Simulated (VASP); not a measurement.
All values below come from PBE GGA, VASP's PBE PAW potentials (set 64) (plane waves; VASP 6.6.1).

VASP input:

### INCAR
```
! general
SYSTEM  = WSi2
PREC    = Accurate
ENCUT   = 520   ! plane-wave cut-off (eV)
LREAL   = .FALSE.   ! projection in real space or not
LASPH   = .TRUE.   ! aspherical one-centre terms
ICHARG  = 11   ! fixed density

! electronic loop
EDIFF   = 1E-7   ! SCF stop (eV)
NELM    = 100
ALGO    = Normal
LMAXMIX = 6   ! l cut-off of mixed one-centre charges

! smearing
ISMEAR  = 0
SIGMA   = 0.05

! functional
GGA     = PE

! output
LWAVE   = .FALSE.
LCHARG  = .FALSE.
LORBIT  = 11   ! lm-projected
```

**POSCAR**
```
WSi2
1
   -1.6145789854     1.6145789854     3.9345666869
    1.6145789854    -1.6145789854     3.9345666869
    1.6145789854     1.6145789854    -3.9345666869
Si W
2 1
Direct
  0.6655895076   0.6655895076   0.0000000000
  0.3344104924   0.3344104924   0.0000000000
  0.0000000000   0.0000000000   0.0000000000
```

**KPOINTS**
```
k-points along high-symmetry lines
10
Line-mode
Reciprocal
  0.000000   0.000000   0.000000 ! GAMMA
  0.000000   0.000000   0.500000 ! X

  0.000000   0.000000   0.500000 ! X
  0.250000   0.250000   0.250000 ! P

  0.250000   0.250000   0.250000 ! P
  0.000000   0.500000  -0.000000 ! N

  0.000000   0.500000  -0.000000 ! N
  0.000000   0.000000   0.000000 ! GAMMA

  0.000000   0.000000   0.000000 ! GAMMA
  0.500000   0.500000  -0.500000 ! M

  0.500000   0.500000  -0.500000 ! M
  0.292017   0.707983  -0.292017 ! S

 -0.292017   0.292017   0.292017 ! S_0
  0.000000   0.000000   0.000000 ! GAMMA

  0.000000   0.000000   0.500000 ! X
 -0.084034   0.084034   0.500000 ! R

  0.500000   0.500000  -0.084034 ! G
  0.500000   0.500000  -0.500000 ! M
```

POTCAR, in this order: Si W_sv (PBE.64 set). Program: vasp_std. Read from the step before: CHGCAR.

What VASP printed:

File OUTCAR:
```
 ion  position               nearest neighbor table
   1  0.666  0.666  0.000-   2 2.61   3 2.63   3 2.63   3 2.63   3 2.63   3 2.63   2 2.64   2 2.64
                             2 2.64   2 2.64
   2  0.334  0.334  0.000-   1 2.61   3 2.63   3 2.63   3 2.63   3 2.63   3 2.63   1 2.64   1 2.64
                             1 2.64   1 2.64
   3  0.000  0.000  0.000-   1 2.63   1 2.63   1 2.63   2 2.63   1 2.63   2 2.63   2 2.63   2 2.63
                             1 2.63   2 2.63
  LATTYP: Found a body centered tetragonal cell.
 ALAT       =     3.2291579708
 C/A-ratio  =     2.4368994781
 Subroutine PRICEL returns:
 Original cell was already a primitive cell.
 Subroutine GETGRP returns: Found 16 space group operations
The static configuration has the point symmetry D_4h.
The dynamic configuration has the point symmetry D_4h.
 Subroutine INISYM returns: Found 16 space group operations
   k-points           NKPTS =     90   k-points in BZ     NKDIM =     90   number of bands    NBANDS=     15
   number of dos      NEDOS =    301   number of ions     NIONS =      3
   total plane-waves  NPLWV =  46656
   dimension x,y,z NGX =    36 NGY =   36 NGZ =   36
   dimension x,y,z NGXF=    72 NGYF=   72 NGZF=   72
   ions per type =               2   1
   PREC   = accura    normal or accurate (medium, high low for compatibility)
   ISTART =      0    job   : 0-new  1-cont  2-samecut
   ICHARG =     11    charge: 1-file 2-atom 10-const
   ISPIN  =      1    spin polarized calculation?
   LNONCOLLINEAR =      F non collinear calculations
   LSORBIT =      F    spin-orbit coupling
   INIWAV =      1    electr: 0-lowe 1-rand  2-diag
   ENCUT  =  520.0 eV  38.22 Ry    6.18 a.u.   8.46  8.46  8.46*2*pi/ulx,y,z
   NELM   =    100;   NELMIN=  2; NELMDL= -5     # of ELM steps
   EDIFF  = 0.1E-06   stopping-criterion for ELM
   LREAL  =      F    real-space projection
   NLSPLINE    = F    spline interpolate recip. space projectors
   LMAXMIX     =    6 max onsite mixed and CHGCAR
   VOSKOWN=      0    Vosko Wilk Nusair interpolation
   EDIFFG = 0.1E-05   stopping-criterion for IOM
   NSW    =      0    number of steps for IOM
   NBLOCK =      1;   KBLOCK =      1    inner block; outer block
   IBRION =     -1    ionic relax: 0-MD 1-quasi-New 2-CG
   NFREE  =      0    steps in history (QN), initial steepest desc. (CG)
   ISIF   =      2    stress and relaxation
   ISYM   =      2    0-nonsym 1-usesym 2-fastsym
   TEIN   =    0.0    initial temperature
   TEBEG  =    0.0;   TEEND  =   0.0 temperature during run
   SMASS  =  -3.00    Nose mass-parameter (am)
   PSTRESS=    0.0 pullay stress
   NELECT =      22.0000    total number of electrons
   EFERMI =   0.00;   METHOD = LEGACY
   ISMEAR =     0;   SIGMA  =   0.05  broadening in eV -4-tet -1-fermi 0-gaus
   IALGO  =     38    algorithm
   LDIAG  =      T    sub-space diagonalisation (order eigenvalues)
   IMIX   =      4    mixing-type and parameters
     AMIX     =   0.40;   BMIX     =  1.00
     AMIX_MAG =   1.60;   BMIX_MAG =  1.00
     AMIN     =   0.10
   GGA     = PE    functional components
   VOSKOWN =     0    Vosko Wilk Nusair interpolation
   LHFCALC =     F    Hartree Fock is set to
   LHFONE  =     F    Hartree Fock one center treatment
   AEXX    =    0.0000 exact exchange contribution
   IVDW    =     0    specifies the selected vdW correction
   LEPSILON=     F    determine dielectric tensor
   LRPA    =     F    only Hartree local field effects (RPA)
  energy-cutoff  :      520.00
  volume of cell :       41.03
      direct lattice vectors                 reciprocal lattice vectors
    -1.614578985  1.614578985  3.934566687     0.000000000  0.309678253  0.127078797
     1.614578985 -1.614578985  3.934566687     0.309678253  0.000000000  0.127078797
     1.614578985  1.614578985 -3.934566687     0.309678253  0.309678253  0.000000000
 k-point     1 :   0.0000 0.0000 0.0000  plane waves:    1083
 k-point     2 :   0.0000 0.0000 0.0556  plane waves:    1089
 k-point     3 :   0.0000 0.0000 0.1111  plane waves:    1101
 k-point     4 :   0.0000 0.0000 0.1667  plane waves:    1109
 k-point     5 :   0.0000 0.0000 0.2222  plane waves:    1111
...
```

OSZICAR:
```
       N       E                     dE             d eps       ncg     rms          rms(c)
DAV:   1     0.128341897295E+03    0.12834E+03   -0.11259E+04  2700   0.148E+03
DAV:   2    -0.194781830779E+02   -0.14782E+03   -0.14562E+03  3099   0.357E+02
DAV:   3    -0.237119928325E+02   -0.42338E+01   -0.41103E+01  3603   0.520E+01
DAV:   4    -0.237475392716E+02   -0.35546E-01   -0.35536E-01  3029   0.548E+00
DAV:   5    -0.237480569268E+02   -0.51766E-03   -0.51763E-03  3694   0.648E-01
DAV:   6    -0.237480688147E+02   -0.11888E-04   -0.11888E-04  3141   0.986E-02
DAV:   7    -0.237480692285E+02   -0.41381E-06   -0.41373E-06  3743   0.171E-02
DAV:   8    -0.237480692451E+02   -0.16621E-07   -0.15949E-07  2943   0.333E-03
   1 F= -.23748069E+02 E0= -.23747688E+02  d E =-.761667E-03
```

File OUTCAR:
```
 val. band max:       11.7797816582   @ k =   0.2500   0.2500   0.2500

 cond. band min:      11.8513033106   @ k =   0.2222   0.2222   0.2778



 k-point     1 :       0.0000    0.0000    0.0000
  band No.  band energies     occupation
      1     -62.1302      2.00000
      2     -26.3791      2.00000
      3     -26.3622      2.00000
      4     -26.3622      2.00000
      5      -2.2065      2.00000
      6       5.0001      2.00000
      7       7.9906      2.00000
      8       8.5103      2.00000
      9       8.9457      2.00000
     10       8.9457      2.00000
     11      12.3633      0.00000
     12      14.3937      0.00000
     13      14.7270      0.00000
     14      14.7967      0.00000
     15      14.7967      0.00000

 k-point     2 :       0.0000    0.0000    0.0556
  band No.  band energies     occupation
      1     -62.1298      2.00000
      2     -26.3779      2.00000
      3     -26.3683      2.00000
      4     -26.3675      2.00000
      5      -2.1075      2.00000
      6       5.0905      2.00000
      7       7.6541      2.00000
      8       8.5304      2.00000
      9       8.6888      2.00000
     10       9.2984      2.00000
     11      11.8582      0.23452
     12      14.2468      0.00000
     13      14.8709      0.00000
     14      14.8908      0.00000
     15      15.0243      0.00000

 k-point     3 :       0.0000    0.0000    0.1111
  band No.  band energies     occupation
      1     -62.1287      2.00000
      2     -26.3854      2.00000
      3     -26.3828      2.00000
      4     -26.3746      2.00000
      5      -1.8151      2.00000
      6       5.3462      2.00000
      7       7.1439      2.00000
      8       8.0742      2.00000
      9       8.5951      2.00000
     10       9.7928      2.00000
     11      10.7647      2.00000
     12      14.0482      0.00000
     13      15.0651      0.00000
     14      15.0943      0.00000
     15      15.6079      0.00000

...
```

The density is held fixed in this step, so its total energy and stress have no physical meaning. Unless said otherwise, spin-orbit coupling is left out, though it shifts the bands of the heavy elements here.

The compound is WSi2 in the MoSi2 type structure. It was relaxed first. It comes out as a metal: band 11 is empty at Γ but full a little way off, so it crosses the Fermi level. The printed valence band maximum and conduction band minimum therefore don't bound a gap.
